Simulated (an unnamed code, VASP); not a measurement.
## HfTeS in two plane-wave programs

Aim: how closely do two programs agree when they are given the same cell, functional and k mesh? The cell is taken from a series of runs on this material, whose earlier steps may have relaxed, scaled, displaced or heated it; both programs get it as it stands.

Method: plane waves, with VASP 6.6.1 beside it; PBEsol, in the unnamed code.

## (1) Set-up

The cell holds 3 atoms: 1 Hf, 1 S and 1 Te. Its edges and angles: a = 3.734 Å, b = 3.706 Å, c = 30.000 Å, α = 90.0°, β = 90.0°, γ = 120.2°. Vacuum lies along c.

As a file:

```
Hf S Te
1.0
     3.73440    0.00000    0.00000
    -1.86720    3.20174    0.00000
     0.00000    0.00000   30.00000
Hf S Te
1 1 1
Direct
  0.99977 0.99954 0.33891
  0.33437 0.66873 0.38259
  0.66586 0.33173 0.27517
```

## (2) VASP: zone-centre phonons, PBEsol

Second derivatives magnify differences that forces hide, and they need a tight electronic threshold.

Lines of VASP's logs that name or quote its potential files are left out.

INCAR reads:

```
SYSTEM = HfTeS
PREC = Accurate
ENCUT = 500
EDIFF = 1E-08
NELM = 120
ISMEAR = 1
SIGMA = 0.2
LREAL = .FALSE.
ALGO = Normal
GGA = PS
NBANDS = 17
LASPH = .TRUE.
LORBIT = 11
LWAVE = .FALSE.
LCHARG = .FALSE.
ISIF = 2
IBRION = 8
GGA_COMPAT = .FALSE.
NELMDL = -8
KPAR = 2
```

POSCAR reads:

```
HfTeS
1.0
    3.7343976054      0.0000000000      0.0000000000
   -1.8671988027      3.2017423621      0.0000000000
    0.0000000000      0.0000000000     30.0000000000
Hf S Te
1 1 1
Direct
    0.9997683747      0.9995367493      0.3389066864
    0.3343674510      0.6687349019      0.3825938106
    0.6658641744      0.3317283488      0.2751661696
```

KPOINTS reads:

```
Automatic mesh
0
Gamma
15 15 1
0 0 0
```

PAW data sets: Hf_pv, S and Te (PBE family, release 64).

The run is started by

```
$ mpirun -np 2 vasp_std
```

Numbers of over 12 decimals in the logs are rounded to 6 here.

The log of the run:

```text
[banner, memory and clock lines left out]
running    2 mpi-ranks, on    1 nodes
 distrk:  each k-point on    1 cores,    2 groups
 distr:  one band on    1 cores,    1 groups

 POSCAR found type information on POSCAR HfS Te
 POSCAR found :  3 types and       3 ions
|                                                                             |
|               ----> ADVICE to this user running VASP <----                  |
|                                                                             |
|     You enforced a specific xc type in the INCAR file but a different       |
|     [... a line on the potential file left out ...]
|     I HOPE YOU KNOW WHAT YOU ARE DOING!                                     |
|                                                                             |

 LDA part: xc-table for (Slater+PW92), standard interpolation
 POSCAR, INCAR and KPOINTS ok, starting setup
 FFT: planning ... GRIDC
 FFT: planning ... GRID_SOFT
 FFT: planning ... GRID
 WAVECAR not read
 entering main loop
       N       E                     dE             d eps       ncg     rms          rms(c)
DAV:   1     0.104354077009E+03    0.10435E+03   -0.87837E+03  2704   0.876E+02
DAV:   2    -0.102717207483E+02   -0.11463E+03   -0.11129E+03  2868   0.160E+02
DAV:   3    -0.228951442302E+02   -0.12623E+02   -0.12561E+02  3139   0.529E+01
DAV:   4    -0.231631321145E+02   -0.26799E+00   -0.26755E+00  3460   0.915E+00
DAV:   5    -0.231666927285E+02   -0.35606E-02   -0.35596E-02  3399   0.923E-01
DAV:   6    -0.231667470906E+02   -0.54362E-04   -0.54359E-04  3496   0.102E-01
DAV:   7    -0.231667479547E+02   -0.86410E-06   -0.86419E-06  3344   0.114E-02
DAV:   8    -0.231667479744E+02   -0.19649E-07   -0.19533E-07  3488   0.150E-03    0.485E+01
DAV:   9    -0.220669897554E+02    0.10998E+01   -0.34927E+00  2507   0.847E+00    0.339E+01
DAV:  10    -0.220399935332E+02    0.26996E-01   -0.22063E+00  2821   0.734E+00    0.835E+00
DAV:  11    -0.219389981089E+02    0.10100E+00   -0.70785E-01  2775   0.400E+00    0.176E+00
DAV:  12    -0.219349832089E+02    0.40149E-02   -0.62817E-02  2697   0.125E+00    0.927E-01
DAV:  13    -0.219342653031E+02    0.71791E-03   -0.61598E-03  2970   0.431E-01    0.188E-01
DAV:  14    -0.219341516345E+02    0.11367E-03   -0.47066E-04  3114   0.116E-01    0.116E-01
[...]
DAV:  24    -0.219348981468E+02   -0.87482E-05   -0.18636E-07  2691   0.110E-03    0.544E-04
DAV:  25    -0.219349030699E+02   -0.49231E-05   -0.12452E-07  2681   0.850E-04    0.599E-04
DAV:  26    -0.219349059022E+02   -0.28323E-05   -0.59059E-08  2624   0.601E-04    0.201E-04
DAV:  27    -0.219349066445E+02   -0.74226E-06   -0.55872E-09  2539   0.216E-04    0.176E-04
DAV:  28    -0.219349070226E+02   -0.37807E-06   -0.12738E-09  2330   0.128E-04    0.981E-05
DAV:  29    -0.219349072450E+02   -0.22241E-06   -0.16944E-09  2241   0.113E-04    0.600E-05
DAV:  30    -0.219349073007E+02   -0.55766E-07    0.18010E-11  2325   0.593E-05    0.274E-05
DAV:  31    -0.219349073092E+02   -0.84694E-08    0.29863E-10  2134   0.256E-05
   1 F= -.21934907E+02 E0= -.21935255E+02  d E =0.104188E-02
 Linear response reoptimize wavefunctions to high precision
DAV:   1    -0.219349073109E+02   -0.16898E-08    0.33266E-10  2053   0.102E-05
DAV:   2    -0.219349073109E+02   -0.26375E-10    0.33170E-10  1541   0.384E-06
 Linear response DOF=           9
 Linear response progress:
  Degree of freedom:   1/  9
       N       E                     dE             d eps       ncg     rms          rms(c)
RMM:   1    -0.216851838370E+00   -0.21685E+00    0.42739E+00  4079   0.129E+01
RMM:   2    -0.222153035694E+00   -0.53012E-02   -0.41119E-02  5837   0.130E+00    0.581E-01
RMM:   3    -0.221804017421E+00    0.34902E-03   -0.20860E-03  8279   0.218E-01    0.241E-01
RMM:   4    -0.221440663161E+00    0.36335E-03   -0.19842E-04  8210   0.771E-02    0.156E-01
RMM:   5    -0.221102007917E+00    0.33866E-03   -0.44969E-05  8284   0.425E-02    0.117E-02
RMM:   6    -0.221086589221E+00    0.15419E-04   -0.60619E-06  8535   0.114E-02    0.849E-03
[...]
RMM:   5    -0.104436443283E+00    0.17355E-03   -0.30907E-05  3859   0.264E-02    0.136E-02
RMM:   6    -0.104410713164E+00    0.25730E-04   -0.36992E-06  4113   0.861E-03    0.551E-03
RMM:   7    -0.104440757904E+00   -0.30045E-04   -0.64211E-07  3744   0.457E-03    0.211E-03
RMM:   8    -0.104433573917E+00    0.71840E-05   -0.82876E-08  4038   0.128E-03    0.131E-03
RMM:   9    -0.104431431437E+00    0.21425E-05   -0.15162E-07  4031   0.515E-04    0.928E-04
RMM:  10    -0.104431553023E+00   -0.12159E-06   -0.55039E-08  4059   0.267E-04    0.297E-04
RMM:  11    -0.104430457011E+00    0.10960E-05   -0.60671E-08  3913   0.193E-04    0.524E-05
RMM:  12    -0.104430459730E+00   -0.27191E-08   -0.19100E-07  4326   0.842E-05    0.441E-05
RMM:  13    -0.104430561752E+00   -0.10202E-06   -0.17674E-07  4148   0.573E-05    0.445E-05
RMM:  14    -0.104430621789E+00   -0.60037E-07   -0.14172E-07  4042   0.582E-05    0.300E-05
RMM:  15    -0.104430537339E+00    0.84449E-07   -0.14253E-07  3884   0.528E-05    0.147E-05
RMM:  16    -0.104430525955E+00    0.11384E-07   -0.17966E-07  3959   0.468E-05    0.124E-05
RMM:  17    -0.104430521474E+00    0.44811E-08   -0.17288E-07  3357   0.449E-05    0.119E-05
[...]
RMM:   6    -0.140439623938E+00    0.34048E-04   -0.21409E-06  3863   0.670E-03    0.731E-03
RMM:   7    -0.140436145282E+00    0.34787E-05   -0.50570E-07  3935   0.295E-03    0.160E-03
RMM:   8    -0.140443739754E+00   -0.75945E-05   -0.17935E-07  3915   0.147E-03    0.154E-03
RMM:   9    -0.140441708792E+00    0.20310E-05   -0.57811E-08  3961   0.899E-04    0.616E-04
RMM:  10    -0.140439687404E+00    0.20214E-05   -0.23913E-08  3801   0.332E-04    0.174E-04
RMM:  11    -0.140437713575E+00    0.19738E-05   -0.14304E-07  4115   0.548E-04    0.900E-05
RMM:  12    -0.140437635026E+00    0.78550E-07   -0.12827E-07  4117   0.218E-04    0.117E-04
RMM:  13    -0.140436914167E+00    0.72086E-06   -0.12260E-07  4234   0.287E-04    0.283E-05
RMM:  14    -0.140436846941E+00    0.67227E-07   -0.12213E-07  4158   0.105E-04    0.539E-05
RMM:  15    -0.140436934971E+00   -0.88030E-07   -0.84351E-08  4330   0.139E-04    0.139E-05
RMM:  16    -0.140436927099E+00    0.78713E-08   -0.61828E-08  4050   0.659E-05    0.592E-06
 first order change of Fermi-energy  -0.14464E+01
 force on displaced ion       2 direction 3 :  -0.000  -0.081  -8.915
 Linear response progress:
  Degree of freedom:   7/  9
       N       E                     dE             d eps       ncg     rms          rms(c)
RMM:   1    -0.405720856003E-01   -0.40572E-01    0.27497E-02  9391   0.888E-01
RMM:   2    -0.414605932190E-01   -0.88851E-03   -0.16646E-03  7177   0.195E-01    0.233E-01
RMM:   3    -0.415525910965E-01   -0.91998E-04   -0.17600E-04  6872   0.664E-02    0.145E-01
RMM:   4    -0.417457015268E-01   -0.19311E-03   -0.68023E-05  6662   0.436E-02    0.102E-02
RMM:   5    -0.417202394337E-01    0.25462E-04   -0.40769E-06  7100   0.108E-02    0.617E-03
RMM:   6    -0.417082630182E-01    0.11976E-04   -0.75880E-07  7066   0.448E-03    0.180E-03
RMM:   7    -0.417095486310E-01   -0.12856E-05   -0.80616E-08  7210   0.137E-03    0.130E-03
RMM:   8    -0.417079107628E-01    0.16379E-05   -0.12050E-08  7088   0.546E-04    0.445E-04
RMM:   9    -0.417081262757E-01   -0.21551E-06   -0.27664E-08  7428   0.193E-04    0.235E-04
RMM:  10    -0.417081795003E-01   -0.53225E-07   -0.26601E-09  7387   0.866E-05    0.915E-05
RMM:  11    -0.417081577367E-01    0.21764E-07    0.15757E-08  7551   0.397E-05    0.160E-05
RMM:  12    -0.417081367576E-01    0.20979E-07    0.11897E-08  7450   0.280E-05    0.102E-05
RMM:  13    -0.417081274712E-01    0.92864E-08   -0.57005E-11  6789   0.240E-05    0.143E-06
 first order change of Fermi-energy  -0.58422E-03
 force on displaced ion       3 direction 1 :  -2.750  -0.001   0.000
 Linear response progress:
  Degree of freedom:   8/  9
       N       E                     dE             d eps       ncg     rms          rms(c)
RMM:   1    -0.403734572309E-01   -0.40373E-01    0.26428E-02  5305   0.885E-01
RMM:   2    -0.412211428156E-01   -0.84769E-03   -0.16488E-03  4040   0.193E-01    0.232E-01
RMM:   3    -0.413116590743E-01   -0.90516E-04   -0.16714E-04  3891   0.650E-02    0.145E-01
RMM:   4    -0.415024919141E-01   -0.19083E-03   -0.67539E-05  3740   0.431E-02    0.102E-02
RMM:   5    -0.414765458133E-01    0.25946E-04   -0.42656E-06  4000   0.109E-02    0.607E-03
RMM:   6    -0.414648116033E-01    0.11734E-04   -0.70434E-07  3977   0.440E-03    0.194E-03
RMM:   7    -0.414659352782E-01   -0.11237E-05   -0.12665E-07  4103   0.131E-03    0.131E-03
RMM:   8    -0.414648047085E-01    0.11306E-05    0.68846E-09  4060   0.525E-04    0.564E-04
RMM:   9    -0.414645199730E-01    0.28474E-06   -0.45053E-08  4244   0.203E-04    0.227E-04
RMM:  10    -0.414647611416E-01   -0.24117E-06   -0.90585E-08  4090   0.104E-04    0.127E-04
RMM:  11    -0.414647305308E-01    0.30611E-07   -0.59219E-08  4187   0.558E-05    0.791E-06
RMM:  12    -0.414647107471E-01    0.19784E-07   -0.65317E-08  4174   0.362E-05    0.856E-06
RMM:  13    -0.414646987483E-01    0.11999E-07   -0.79944E-08  3841   0.301E-05    0.143E-06
RMM:  14    -0.414646999480E-01   -0.11997E-08   -0.75102E-08  3314   0.277E-05    0.661E-07
 first order change of Fermi-energy   0.21535E-01
 force on displaced ion       3 direction 2 :   0.000  -2.736  -0.079
 Linear response progress:
  Degree of freedom:   9/  9
       N       E                     dE             d eps       ncg     rms          rms(c)
RMM:   1    -0.812896901021E-01   -0.81290E-01    0.55880E-02  5238   0.965E-01
RMM:   2    -0.817077247424E-01   -0.41803E-03   -0.23507E-03  4131   0.235E-01    0.534E-01
RMM:   3    -0.816388777395E-01    0.68847E-04   -0.26377E-04  3756   0.820E-02    0.314E-01
RMM:   4    -0.817325215596E-01   -0.93644E-04   -0.10533E-04  3649   0.452E-02    0.500E-02
RMM:   5    -0.817040604136E-01    0.28461E-04   -0.19423E-05  3686   0.204E-02    0.138E-02
RMM:   6    -0.816978105446E-01    0.62499E-05   -0.13963E-06  3899   0.618E-03    0.841E-03
RMM:   7    -0.816904988796E-01    0.73117E-05   -0.62389E-07  4067   0.335E-03    0.251E-03
RMM:   8    -0.816947424576E-01   -0.42436E-05   -0.69271E-08  3903   0.129E-03    0.182E-03
RMM:   9    -0.816961302868E-01   -0.13878E-05   -0.12926E-08  4115   0.491E-04    0.111E-03
RMM:  10    -0.816968997747E-01   -0.76949E-06   -0.55377E-09  3902   0.340E-04    0.348E-04
RMM:  11    -0.816983093973E-01   -0.14096E-05    0.35003E-08  3897   0.254E-04    0.147E-04
RMM:  12    -0.816990619980E-01   -0.75260E-06    0.10474E-07  4259   0.243E-04    0.162E-04
RMM:  13    -0.816998178561E-01   -0.75586E-06    0.93658E-08  4243   0.244E-04    0.444E-05
RMM:  14    -0.816999144592E-01   -0.96603E-07    0.11099E-07  4287   0.104E-04    0.301E-05
[...]
RMM:  18    -0.816999356091E-01    0.26642E-08    0.14474E-07  4022   0.399E-05    0.839E-06
RMM:  19    -0.816999393564E-01   -0.37473E-08    0.16573E-07  3779   0.311E-05    0.368E-06
RMM:  20    -0.816999418787E-01   -0.25222E-08    0.17387E-07  3735   0.299E-05    0.479E-07
RMM:  21    -0.816999417040E-01    0.17465E-09    0.16715E-07  3525   0.282E-05    0.148E-06
RMM:  22    -0.816999420419E-01   -0.33787E-09    0.16658E-07  3514   0.278E-05    0.543E-07
RMM:  23    -0.816999419765E-01    0.65445E-10    0.16670E-07  2931   0.269E-05    0.232E-07
RMM:  24    -0.816999417446E-01    0.23183E-09    0.16642E-07  2779   0.268E-05    0.134E-07
RMM:  25    -0.816999417222E-01    0.22411E-10    0.16574E-07  2274   0.267E-05    0.876E-08
 first order change of Fermi-energy  -0.77023E+00
 force on displaced ion       3 direction 3 :   0.000  -0.091  -9.464
 Linear response finished
```

Hardware: 2 MPI ranks of AMD EPYC 9R45 (Zen 5), shared host.

OUTCAR, selected parts (step 2):

```text
ion  position               nearest neighbor table
   1  1.000  1.000  0.339-   2 2.51   2 2.52   2 2.52   3 2.87   3 2.88   3 2.88
   2  0.334  0.669  0.383-   1 2.51   1 2.52   1 2.52
   3  0.666  0.332  0.275-   1 2.87   1 2.88   1 2.88

  LATTYP: Found a base centered orthorhombic cell.
 ALAT       =     3.7343976054
 B/A-ratio  =     1.7147302995
 C/A-ratio  =     8.0334241744

 Subroutine GETGRP returns: Found  2 space group operations
 (whereof  2 operations were pure point group operations)

The static configuration has the point symmetry C_1h.

 Found     64 irreducible k-points:

   k-points           NKPTS =     64   k-points in BZ     NKDIM =     64   number of bands    NBANDS=     17

   dimension x,y,z NGX =    28 NGY =   28 NGZ =  224
   dimension x,y,z NGXF=    56 NGYF=   56 NGZF=  448

   ENCUT  =  500.0 eV  36.75 Ry    6.06 a.u.   6.81  6.76 54.70*2*pi/ulx,y,z

   NELECT =      22.0000    total number of electrons

 k-points in reciprocal lattice and weights: Automatic mesh
   0.00000000  0.00000000  0.00000000       0.004
   0.06666667  0.00000000  0.00000000       0.018
   0.13333333  0.00000000  0.00000000       0.018
   0.20000000  0.00000000  0.00000000       0.018
   0.26666667  0.00000000  0.00000000       0.018
   0.33333333  0.00000000  0.00000000       0.018
   0.40000000  0.00000000  0.00000000       0.018
   0.46666667  0.00000000  0.00000000       0.018
   0.00000000  0.06666667  0.00000000       0.009
[...]
0.00000000  0.46666667  0.00000000       0.009
   0.06666667  0.46666667  0.00000000       0.009

 average (electrostatic) potential at core
       1 -45.5989       2 -94.4957       3 -96.4170

  Total       -0.0325622      0.3151271     -0.0825274      0.0000000     -0.0008340      0.0000000
  in kB       -0.1454441      1.4075638     -0.3686213      0.0000000     -0.0037253      0.0000000
  external PRESSURE =       0.2978328 kB  Pullay stress =       0.0000000 kB

  energy-cutoff  :      500.00
  volume of cell :      358.70
      direct lattice vectors                 reciprocal lattice vectors
     3.734397605  0.000000000  0.000000000     0.267780806  0.156164970  0.000000000
    -1.867198803  3.201742362  0.000000000     0.000000000  0.312329940  0.000000000
     0.000000000  0.000000000 30.000000000     0.000000000  0.000000000  0.033333333

 POSITION                                       TOTAL-FORCE (eV/Angst)
 -----------------------------------------------------------------------------------
      1.86720      3.20026     10.16720         0.000000      0.000199      0.024809
      0.00000      2.14112     11.47781         0.000000     -0.000281     -0.035681
      1.86720      1.06211      8.25499         0.000000      0.000083      0.010872
 -----------------------------------------------------------------------------------
    total drift:                               -0.000000      0.000109     -0.000303

 Eigenvectors and eigenvalues of the dynamical matrix
 ----------------------------------------------------

   1 f  =    8.907328 THz    55.966393 2PiTHz  297.116482 cm-1    36.837732 meV
             X         Y         Z           dx          dy          dz
      1.867199  3.200259 10.167201    -0.000000   -0.009506   -0.412717
      0.000000  2.141117 11.477814     0.000000    0.024063    0.909928
      1.867199  1.062109  8.254985    -0.000000   -0.000671    0.032039

   2 f  =    6.916754 THz    43.459245 2PiTHz  230.718068 cm-1    28.605382 meV
             X         Y         Z           dx          dy          dz
      1.867199  3.200259 10.167201    -0.294639    0.000000   -0.000000
      0.000000  2.141117 11.477814     0.947158   -0.000000    0.000000
      1.867199  1.062109  8.254985    -0.126802    0.000000   -0.000000

   3 f  =    6.904548 THz    43.382554 2PiTHz  230.310927 cm-1    28.554903 meV
             X         Y         Z           dx          dy          dz
      1.867199  3.200259 10.167201     0.000000    0.292848   -0.006572
      0.000000  2.141117 11.477814    -0.000000   -0.947096    0.025388
      1.867199  1.062109  8.254985     0.000000    0.128605   -0.004797

   4 f  =    5.387799 THz    33.852541 2PiTHz  179.717639 cm-1    22.282137 meV
             X         Y         Z           dx          dy          dz
      1.867199  3.200259 10.167201     0.000000    0.006015    0.549185
      0.000000  2.141117 11.477814    -0.000000    0.007962    0.276699
      1.867199  1.062109  8.254985    -0.000000   -0.011030   -0.788424

   5 f  =    2.724427 THz    17.118078 2PiTHz   90.877095 cm-1    11.267319 meV
             X         Y         Z           dx          dy          dz
      1.867199  3.200259 10.167201    -0.621437   -0.000000    0.000000
      0.000000  2.141117 11.477814    -0.089108   -0.000000    0.000000
      1.867199  1.062109  8.254985     0.778380    0.000000   -0.000000

   6 f  =    2.709529 THz    17.024473 2PiTHz   90.380162 cm-1    11.205707 meV
             X         Y         Z           dx          dy          dz
      1.867199  3.200259 10.167201    -0.000000    0.621683   -0.008668
      0.000000  2.141117 11.477814    -0.000000    0.086527   -0.000660
      1.867199  1.062109  8.254985     0.000000   -0.778360    0.010236

   7 f/i=    0.001017 THz     0.006387 2PiTHz    0.033908 cm-1     0.004204 meV
             X         Y         Z           dx          dy          dz
      1.867199  3.200259 10.167201    -0.000000   -0.382907    0.617380
      0.000000  2.141117 11.477814    -0.000000   -0.162320    0.261705
      1.867199  1.062109  8.254985    -0.000000   -0.324110    0.521862

   8 f/i=    0.001336 THz     0.008394 2PiTHz    0.044561 cm-1     0.005525 meV
             X         Y         Z           dx          dy          dz
      1.867199  3.200259 10.167201     0.000000   -0.617257   -0.383124
      0.000000  2.141117 11.477814     0.000000   -0.261788   -0.162281
      1.867199  1.062109  8.254985     0.000000   -0.521965   -0.323873

   9 f/i=    0.002916 THz     0.018321 2PiTHz    0.097264 cm-1     0.012059 meV
             X         Y         Z           dx          dy          dz
      1.867199  3.200259 10.167201     0.725950   -0.000000    0.000000
      0.000000  2.141117 11.477814     0.308141   -0.000000    0.000000
      1.867199  1.062109  8.254985     0.614854   -0.000000    0.000000

 ELASTIC MODULI CONTR FROM IONIC RELAXATION (kBar)
 Direction    XX          YY          ZZ          XY          YZ          ZX
 --------------------------------------------------------------------------------
 XX        -103.2639    -60.6588   -138.4186      0.0000     47.9860     -0.0000
 YY         -60.6588   -104.9439   -138.7327      0.0000    -52.0145      0.0000
 ZZ        -138.4186   -138.7327   -246.9008      0.0000     -1.7337     -0.0000
 XY           0.0000      0.0000      0.0000    -22.7703     -0.0000     48.9364
 YZ          47.9860    -52.0145     -1.7337     -0.0000   -130.5334      0.0000
 ZX          -0.0000      0.0000     -0.0000     48.9364      0.0000   -110.5621
 --------------------------------------------------------------------------------
```

[end of part 1 of 2]

[Lines on the potential files, build, host, timing and source positions are cut from VASP's logs without a mark.]

[Logs are printed without paths, hosts, clocks, repeated set-up lines and the standing remarks that a program may print on its own settings, such as how far it seeks lower states.]

[Hosts, paths, dates, database ids (printed as entryN), source tags and the programs' standing remarks are cut or masked in the printed files.]

[VASP runs that did not converge can be left out without a line of their own.]
